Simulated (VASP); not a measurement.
# YAu: single point with PBEsol

The system is YAu.

```
Y Au
1.0
     3.54647    0.00000    0.00000
     0.00000    3.54647    0.00000
     0.00000    0.00000    3.54647
Y Au
1 1
Direct
  0.00000 0.00000 0.00000
  0.50000 0.50000 0.50000
```

```
Program                : VASP 6.6.1
Task                   : single point
Functional             : PBEsol
Potentials or basis    : VASP PAW PBE potentials, release 64 (Y_sv, Au)
Cutoff                 : 520 eV
k mesh                 : 8 × 8 × 8
Occupations            : gaussian, width 0.05 eV
Spin                   : no spin polarisation
Dipole correction      : no
Further INCAR settings : ALGO = Fast; EDIFF = 1e-06; NBANDS = 18
```

- Pressure: -0.2 GPa
- Band gap on the k mesh: zero (band 11 reaches 7.22 eV, above the bottom of band 12 at 4.50 eV)

Levels at points of the mesh, in eV from the Fermi level:
| k point | band 8 | band 9 | band 10 | band 11 | band 12 | band 13 | band 14 | band 15 |
| --- | --- | --- | --- | --- | --- | --- | --- | --- |
| (0.00, 0.00, 0.00) | -4.65 | -4.65 | -4.65 | 0.75 | 0.75 | 4.40 | 4.40 | 4.40 |
| (0.50, 0.00, 0.00) | -4.81 | -4.48 | -3.56 | -3.14 | -0.20 | 1.22 | 1.22 | 3.85 |
| (0.50, 0.50, 0.00) | -5.21 | -3.93 | -2.96 | 0.06 | 0.06 | 1.28 | 3.67 | 3.67 |
| (0.50, 0.50, 0.50) | -3.90 | -3.90 | -1.97 | -1.97 | -1.97 | -0.18 | 5.40 | 5.40 |

Run time: 23 s on 1 thread of Intel(R) Xeon(R) Platinum 8488C (Sapphire Rapids) (shared host), peak memory 0.19 GiB.

Caveat: the PAW data sets were made with another functional, which shifts forces and pressure a little; spin-orbit coupling is left out, which moves the levels of the heavy elements.
